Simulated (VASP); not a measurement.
The cell holds one MoS2 (2H layered) bilayer, with vacuum along c. Ionisation potential and electron affinity count from the cell's own band edges, surface states included.

Input:

```
MoS2
1.0
    3.14165     0.00000     0.00000
   -1.57083     2.72075     0.00000
    0.00000     0.00000    25.88579
Mo S
2 4
Direct
  0.66667   0.33333   0.37849
  0.33333   0.66667   0.62151
  0.33333   0.66667   0.43872
  0.33333   0.66667   0.31833
  0.66667   0.33333   0.68167
  0.66667   0.33333   0.56128
```

All values below come from PBEsol GGA, VASP's PBE PAW potentials (set 64) (plane waves; VASP 6.6.1). Numerical set-up: 400 eV cut-off, 12×12×1 Γ-centred mesh, Gaussian smearing of 0.050 eV, potentials Mo_sv S.

```json
{
 "energy_to_cut_it_from_the_bulk_per_area": "3.3 meV/Å²",
 "ionisation_potential": "5.58 eV",
 "electron_affinity": "4.18 eV"
}
```

The cell is a sheet with vacuum, built from MoS2 (2H layered). Its layers are held together mainly by van der Waals forces, and PBEsol has no dispersion term, so the energy to cut it from the bulk is rough and far too low.
